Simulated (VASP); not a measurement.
Computed with PBE GGA, VASP's PBE PAW potentials (set 64) (plane waves; VASP).

Input for VASP

File POSCAR:
```
MnSb
1
    2.1063000000    -3.6482190000     0.0000000000
    2.1063000000     3.6482190000     0.0000000000
    0.0000000000     0.0000000000     5.9058000000
Mn Sb
2 2
Direct
  0.0000000000   0.0000000000   0.5000000000
  0.0000000000   0.0000000000   0.0000000000
  0.3333330000   0.6666670000   0.2500000000
  0.6666670000   0.3333330000   0.7500000000
```

**KPOINTS**
```
Automatic mesh
0
gamma
11 11 7
```

INCAR:
```
ALGO  =  Normal
EDIFF  =  1E-6
ENCUT  =  400
GGA  =  PE
ISIF  =  2
ISMEAR  =  1
ISPIN  =  2
LASPH  =  T
LCHARG  =  F
LMAXMIX  =  4
LORBIT  =  10
LREAL  =  F
LWAVE  =  F
MAGMOM  =  2*3.6 2*0.0
NELM  =  100
PREC  =  Accurate
SIGMA  =  0.1
SYSTEM  =  MnSb
```

POTCAR, in this order: Mn_pv Sb (PBE.64 set). Program: vasp_std.

Gaps are read on the run's mesh, which can miss a band edge. The moments were started parallel, and other spin orders were not tried in this run. Unless said otherwise, spin-orbit coupling is left out, though it shifts the bands of the heavy elements here.

**Question.** What does the run give for the energy per atom (σ→0), cell moment, pressure, band gap (on the k-mesh)?

**Answer.** 
energy per atom (σ→0): -6.548 eV/atom
cell moment: 6.98 μB
band gap (on the k-mesh): none (metal, semimetal or under 0.01 eV)
pressure: -5.76 GPa

**OSZICAR**
```
...
DAV:  10    -0.261878302937E+02   -0.61534E-02   -0.20845E-02  6978   0.931E-01    0.938E-01
DAV:  11    -0.261902984002E+02   -0.24681E-02   -0.35761E-03  7610   0.518E-01    0.460E-01
DAV:  12    -0.261910456722E+02   -0.74727E-03   -0.21920E-03  7616   0.398E-01    0.144E-01
DAV:  13    -0.261910810072E+02   -0.35335E-04   -0.28156E-04  7200   0.115E-01    0.102E-01
DAV:  14    -0.261911128089E+02   -0.31802E-04   -0.11588E-04  7240   0.871E-02    0.390E-02
DAV:  15    -0.261911151558E+02   -0.23469E-05   -0.63993E-06  6850   0.206E-02    0.148E-02
DAV:  16    -0.261911148220E+02    0.33376E-06   -0.10455E-06  3692   0.856E-03
   1 F= -.26191115E+02 E0= -.26191545E+02  d E =0.129086E-02  mag=     6.9762
```

The compound is MnSb in the NiAs type structure. The cell was not relaxed at this level. The run is one of a series of settings (KPOINTS 11×11×7 Γ-centred mesh against the base run), some of them coarse on purpose.
